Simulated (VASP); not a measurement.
# Te3Pb4Se (Pm-3m) in VASP: single point with LDA

Aim: the single point of Te3Pb4Se with LDA.

All numbers are computed with VASP 6.6.1; they aren't measurements. Logs are shortened: lines on timing, memory, paths and dates and some standing lists are left out, and cuts for length are marked.

## 1. The cell of the first run

The structure is cubic, space group Pm-3m (No. 221). The conventional cell has a = 6.305 Å, b = 6.305 Å, c = 6.305 Å, α = 90.00°, β = 90.00°, γ = 90.00°. Se (site symmetry m-3m) has 6 Pb at 3.15 Å within 4.1 Å. Within 4.1 Å of Te (site symmetry 4/mmm) lie 6 Pb at 3.15 Å. Within 4.1 Å of Pb (site symmetry m-3m) lie 6 Te at 3.15 Å. Pb (site symmetry 4/mmm) has 2 Se at 3.15 Å and 4 Te at 3.15 Å within 4.1 Å.

## 2. Single point, LDA

INCAR reads:

```
PREC     = Accurate       # precision mode
ENCUT    = 520            # plane-wave cutoff, eV
EDIFF    = 1E-7           # SCF threshold, eV
ISMEAR   = 0              # smearing method
SIGMA    = 0.02           # smearing width, eV
LREAL    = False          # projectors in reciprocal space
LASPH    = True           # aspherical terms in the spheres
NELM     = 80             # most SCF steps
ALGO     = Normal         # electronic algorithm
ISIF     = 2              # what is computed and relaxed
LWAVE    = False          # write WAVECAR
LCHARG   = False          # write CHGCAR
NBANDS   = 50             # bands
```

KPOINTS reads:

```
Automatic mesh
0
Gamma
  6 6 6
```

POSCAR reads:

```
Te3Pb4Se
1.0
    6.3053666389      0.0000000000      0.0000000000
    0.0000000000      6.3053666389      0.0000000000
    0.0000000000      0.0000000000      6.3053666389
Se Te Pb
1 3 4
Direct
    0.5000000000      0.5000000000      0.5000000000
    0.0000000000      0.0000000000      0.5000000000
    0.0000000000      0.5000000000      0.0000000000
    0.5000000000      0.0000000000      0.0000000000
    0.0000000000      0.0000000000      0.0000000000
    0.5000000000      0.5000000000      0.0000000000
    0.5000000000      0.0000000000      0.5000000000
    0.0000000000      0.5000000000      0.5000000000
```

Potentials or basis: VASP PAW LDA potentials, release 64 (Se, Te, Pb_d).

Launch:

```console
> cat potpaw_LDA.64/Se/POTCAR potpaw_LDA.64/Te/POTCAR potpaw_LDA.64/Pb_d/POTCAR > POTCAR
> mpirun -np 1 vasp_std > vasp.out
```

OUTCAR:

```text
PREC = Accurate
   ENCUT = 520
   EDIFF = 1E-7
   ISMEAR = 0
   LREAL = False
   LASPH = True
   NELM = 80
   ISIF = 2

 ion  position               nearest neighbor table
   1  0.500  0.500  0.500-   6 3.15   7 3.15   8 3.15   6 3.15   7 3.15   8 3.15
   2  0.000  0.000  0.500-   5 3.15   7 3.15   8 3.15   5 3.15   8 3.15   7 3.15
   3  0.000  0.500  0.000-   5 3.15   6 3.15   8 3.15   8 3.15   5 3.15   6 3.15
   4  0.500  0.000  0.000-   5 3.15   6 3.15   7 3.15   7 3.15   6 3.15   5 3.15
   5  0.000  0.000  0.000-   2 3.15   3 3.15   4 3.15   2 3.15   3 3.15   4 3.15
   6  0.500  0.500  0.000-   1 3.15   3 3.15   4 3.15   1 3.15   4 3.15   3 3.15
   7  0.500  0.000  0.500-   1 3.15   2 3.15   4 3.15   4 3.15   1 3.15   2 3.15
   8  0.000  0.500  0.500-   1 3.15   2 3.15   3 3.15   3 3.15   2 3.15   1 3.15

  LATTYP: Found a simple cubic cell.
 ALAT       =     6.3053666389

  Lattice vectors:

 A1 = (   6.3053666389,   0.0000000000,   0.0000000000)
 A2 = (   0.0000000000,   6.3053666389,   0.0000000000)
 A3 = (   0.0000000000,   0.0000000000,   6.3053666389)

Analysis of symmetry for initial positions (statically):
=====================================================================
 Subroutine PRICEL returns:
 Original cell was already a primitive cell.

 Routine SETGRP: Setting up the symmetry group for a
 simple cubic supercell.

 Subroutine GETGRP returns: Found 48 space group operations
 (whereof 48 operations were pure point group operations)
 out of a pool of 48 trial point group operations.

The static configuration has the point symmetry O_h .

Analysis of symmetry for dynamics (positions and initial velocities):
=====================================================================
 Subroutine PRICEL returns:
 Original cell was already a primitive cell.

 Routine SETGRP: Setting up the symmetry group for a
 simple cubic supercell.

 Subroutine GETGRP returns: Found 48 space group operations
 (whereof 48 operations were pure point group operations)
 out of a pool of 48 trial point group operations.

The dynamic configuration has the point symmetry O_h .

 Subroutine INISYM returns: Found 48 space group operations
 (whereof 48 operations are pure point group operations),
 and found     1 'primitive' translations

----------------------------------------------------------------------------------------

                                     Primitive cell

  volume of cell :     250.6866

  direct lattice vectors                    reciprocal lattice vectors
     6.305366639  0.000000000  0.000000000     0.158595060  0.000000000  0.000000000
     0.000000000  6.305366639  0.000000000     0.000000000  0.158595060  0.000000000
     0.000000000  0.000000000  6.305366639     0.000000000  0.000000000  0.158595060

  length of vectors
     6.305366639  6.305366639  6.305366639     0.158595060  0.158595060  0.158595060

  position of ions in fractional coordinates (direct lattice)
     0.500000000  0.500000000  0.500000000
     0.000000000  0.000000000  0.500000000
     0.000000000  0.500000000  0.000000000
     0.500000000  0.000000000  0.000000000
     0.000000000  0.000000000  0.000000000
     0.500000000  0.500000000  0.000000000
     0.500000000  0.000000000  0.500000000
     0.000000000  0.500000000  0.500000000

  ion indices of the primitive-cell ions
   primitive index   ion index
                 1           1
                 2           2
                 3           3
                 4           4
                 5           5
                 6           6
                 7           7
                 8           8

----------------------------------------------------------------------------------------

 KPOINTS: Automatic mesh

Automatic generation of k-mesh.
 Grid dimensions read from file:
 generate k-points for:    6    6    6

 Generating k-lattice:

  Cartesian coordinates                     Fractional coordinates (reciprocal lattice)
     0.026432510  0.000000000  0.000000000     0.166666667  0.000000000  0.000000000
     0.000000000  0.026432510  0.000000000     0.000000000  0.166666667  0.000000000
     0.000000000  0.000000000  0.026432510     0.000000000  0.000000000  0.166666667

  Length of vectors
     0.026432510  0.026432510  0.026432510

  Shift w.r.t. Gamma in fractional coordinates (k-lattice)
     0.000000000  0.000000000  0.000000000

 Subroutine IBZKPT returns following result:
 ===========================================

 Found     20 irreducible k-points:

 Following reciprocal coordinates:
            Coordinates               Weight
  0.000000  0.000000  0.000000      1.000000
  0.166667  0.000000  0.000000      6.000000
  0.333333  0.000000  0.000000      6.000000
  0.500000  0.000000  0.000000      3.000000
  0.166667  0.166667  0.000000     12.000000
  0.333333  0.166667  0.000000     24.000000
[... 12 lines left out ...]
  0.500000  0.500000  0.333333      6.000000
  0.500000  0.500000  0.500000      1.000000
   k-points           NKPTS =     20   k-points in BZ     NKDIM =     20   number of bands    NBANDS=     50
   number of dos      NEDOS =    301   number of ions     NIONS =      8
   total plane-waves  NPLWV = 110592
   dimension x,y,z NGX =    48 NGY =   48 NGZ =   48
   dimension x,y,z NGXF=    96 NGYF=   96 NGZF=   96
   ions per type =               1   3   4
   NGX,Y,Z   is equivalent  to a cutoff of  12.66, 12.66, 12.66 a.u.
   NGXF,Y,Z  is equivalent  to a cutoff of  25.31, 25.31, 25.31 a.u.
 SYSTEM =  unknown system
   PREC   = accura    normal or accurate (medium, high low for compatibility)
   ISTART =      0    job   : 0-new  1-cont  2-samecut
   ICHARG =      2    charge: 1-file 2-atom 10-const
   ISPIN  =      1    spin polarized calculation?
   LNONCOLLINEAR =      F non collinear calculations
   LSORBIT =      F    spin-orbit coupling
   LASPH  =      T    aspherical Exc in radial PAW
   ENCUT  =  520.0 eV  38.22 Ry    6.18 a.u.  11.72 11.72 11.72*2*pi/ulx,y,z
   NELM   =     80;   NELMIN=  2; NELMDL= -5     # of ELM steps
   EDIFF  = 0.1E-06   stopping-criterion for ELM
   LREAL  =      F    real-space projection
   EDIFFG = 0.1E-05   stopping-criterion for IOM
   NSW    =      0    number of steps for IOM
   IBRION =     -1    ionic relax: 0-MD 1-quasi-New 2-CG
   NFREE  =      0    steps in history (QN), initial steepest desc. (CG)
   ISIF   =      2    stress and relaxation
   ISYM   =      2    0-nonsym 1-usesym 2-fastsym
   POTIM  = 0.5000    time-step for ionic-motion
   TEBEG  =    0.0;   TEEND  =   0.0 temperature during run
   PSTRESS=    0.0 pullay stress
   NELECT =      80.0000    total number of electrons
   NUPDOWN=      -1.0000    fix difference up-down
   EMIN   =  10.00;   EMAX   =-10.00  energy-range for DOS
   EFERMI =   0.00;   METHOD = LEGACY
   ISMEAR =     0;   SIGMA  =   0.02  broadening in eV -4-tet -1-fermi 0-gaus
   EFERMI_NEDOS =   21; number of points for ismear=-14 and -15
   IALGO  =     38    algorithm
   IMIX   =      4    mixing-type and parameters
     AMIX     =   0.40;   BMIX     =  1.00
     AMIX_MAG =   1.60;   BMIX_MAG =  1.00
  volume/ion in A,a.u.               =      31.34       211.46
  Fermi-wavevector in a.u.,A,eV,Ry     =   1.118737  2.114105 17.028663  1.251571
  Thomas-Fermi vector in A             =   2.255370
   LORBIT       =      0    0 simple, 1 ext, 2 COOP (PROOUT), +10 PAW based schemes
   GGA     = CA    functional components
   LHFCALC =     F    Hartree Fock is set to
   AEXX    =    0.0000 exact exchange contribution
   IVDW    =     0    specifies the selected vdW correction
   LEPSILON=     F    determine dielectric tensor
   LRPA    =     F    only Hartree local field effects (RPA)
 non-spin polarized calculation
 Gauss-broadening in eV      SIGMA  =   0.02
  energy-cutoff  :      520.00
  volume of cell :      250.69
 maximum number of plane-waves:      6816
 NGX is ok and might be reduce to    48
   NGX = 23   NGY = 23   NGZ = 23

 number of electron      79.9999979 magnetization

 Free energy of the ion-electron system (eV)
  ---------------------------------------------------
  ext. energy  EPLUGINS =         0.00000000
  ---------------------------------------------------
  free energy    TOTEN  =       -35.58349634 eV

  energy without entropy =      -35.58349188  energy(sigma->0) =      -35.58349411

 E-fermi :   5.8225     XC(G=0):  -9.7903

 val. band max:        5.7815147067   @ k =   0.5000   0.5000   0.5000
 cond. band min:       5.8583444326   @ k =   0.5000   0.5000   0.5000
 fundamental gap:      0.0768297259
 Fermi energy:         5.8225010215

 k-point     1 :       0.0000    0.0000    0.0000
  band No.  band energies     occupation
      1     -11.1024      2.00000
      2     -11.1024      2.00000
      3     -11.0730      2.00000
      4     -11.0016      2.00000
      5     -11.0016      2.00000
      6     -11.0014      2.00000
[... 42 lines left out ...]
     49      10.9466      0.00000
     50      11.6012      0.00000

 k-point     2 :       0.1667    0.0000    0.0000
  band No.  band energies     occupation
      1     -11.0965      2.00000
      2     -11.0953      2.00000
      3     -11.0667      2.00000
      4     -11.0053      2.00000
      5     -11.0044      2.00000
      6     -11.0008      2.00000
[... 42 lines left out ...]
     49      10.9250      0.00000
     50      10.9531      0.00000

 k-point     3 :       0.3333    0.0000    0.0000
  band No.  band energies     occupation
      1     -11.0829      2.00000
      2     -11.0787      2.00000
      3     -11.0513      2.00000
      4     -11.0163      2.00000
      5     -11.0124      2.00000
      6     -10.9987      2.00000
[... 42 lines left out ...]
     49      10.0728      0.00000
     50      10.3780      0.00000

 k-point     4 :       0.5000    0.0000    0.0000
  band No.  band energies     occupation
      1     -11.0745      2.00000
      2     -11.0683      2.00000
      3     -11.0358      2.00000
      4     -11.0305      2.00000
      5     -11.0181      2.00000
      6     -10.9974      2.00000
[... 787 lines left out ...]
 k-point    19 :       0.5000    0.5000    0.3333
  band No.  band energies     occupation
      1     -11.0383      2.00000
      2     -11.0383      2.00000
      3     -11.0360      2.00000
      4     -11.0216      2.00000
      5     -11.0184      2.00000
      6     -11.0085      2.00000
[... 42 lines left out ...]
     49       8.0414      0.00000
     50       8.0976      0.00000

 k-point    20 :       0.5000    0.5000    0.5000
  band No.  band energies     occupation
      1     -11.0371      2.00000
      2     -11.0371      2.00000
      3     -11.0371      2.00000
      4     -11.0201      2.00000
      5     -11.0201      2.00000
      6     -11.0063      2.00000
[... 42 lines left out ...]
     49       6.9099      0.00000
     50       6.9099      0.00000

------------------------ aborting loop because EDIFF is reached ----------------------------------------

  FORCE on cell =-STRESS in cart. coord.  units (eV):
  Direction    XX          YY          ZZ          XY          YZ          ZX
  --------------------------------------------------------------------------------------
  -------------------------------------------------------------------------------------
  Total        0.1255263      0.1255263      0.1255263      0.0000000      0.0000000     -0.0000000
  in kB        0.8022582      0.8022582      0.8022582      0.0000000      0.0000000     -0.0000000
  external PRESSURE =       0.8022582 kB  Pullay stress =       0.0000000 kB

 VOLUME and BASIS-vectors are now :
 -----------------------------------------------------------------------------
  energy-cutoff  :      520.00
  volume of cell :      250.69
      direct lattice vectors                 reciprocal lattice vectors
     6.305366639  0.000000000  0.000000000     0.158595060  0.000000000  0.000000000
     0.000000000  6.305366639  0.000000000     0.000000000  0.158595060  0.000000000
     0.000000000  0.000000000  6.305366639     0.000000000  0.000000000  0.158595060

 POSITION                                       TOTAL-FORCE (eV/Angst)
 -----------------------------------------------------------------------------------
      3.15268      3.15268      3.15268         0.000000      0.000000      0.000000
      0.00000      0.00000      3.15268         0.000000      0.000000      0.000000
      0.00000      3.15268      0.00000         0.000000      0.000000      0.000000
      3.15268      0.00000      0.00000         0.000000      0.000000      0.000000
      0.00000      0.00000      0.00000         0.000000      0.000000      0.000000
      3.15268      3.15268      0.00000         0.000000      0.000000      0.000000
      3.15268      0.00000      3.15268         0.000000      0.000000      0.000000
      0.00000      3.15268      3.15268         0.000000      0.000000      0.000000
 -----------------------------------------------------------------------------------
    total drift:                                0.000000      0.000000     -0.000000

  FREE ENERGIE OF THE ION-ELECTRON SYSTEM (eV)
  ---------------------------------------------------
  free  energy   TOTEN  =       -35.5834963354 eV

  energy  without entropy=      -35.5834918804  energy(sigma->0) =      -35.58349411
```

It took 4.3 min on 1 thread of Intel Xeon Platinum 8259CL at 2.50GHz (Skylake/Cascade Lake), shared host; peak memory 0.39 GiB.

What came out:

```
Free energy            : -35.5835 eV
Pressure               : 0.1 GPa
Band gap on the k mesh : 0.08 eV, direct
```

Levels at points of the mesh, in eV from the valence-band top:
```
           k point  band 38  band 39  band 40  band 41  band 42  band 43
(0.00, 0.00, 0.00)    -1.62    -1.62    -1.62     3.15     3.15     3.15
(0.50, 0.00, 0.00)    -1.58    -0.63    -0.39     1.53     1.62     2.47
(0.50, 0.50, 0.00)    -0.79    -0.73    -0.69     1.26     1.50     1.50
(0.50, 0.50, 0.50)     0.00     0.00     0.00     0.08     0.63     0.63
```

Caveat: spin-orbit coupling is left out, which moves the levels of the heavy elements. A k mesh can miss the band edges.
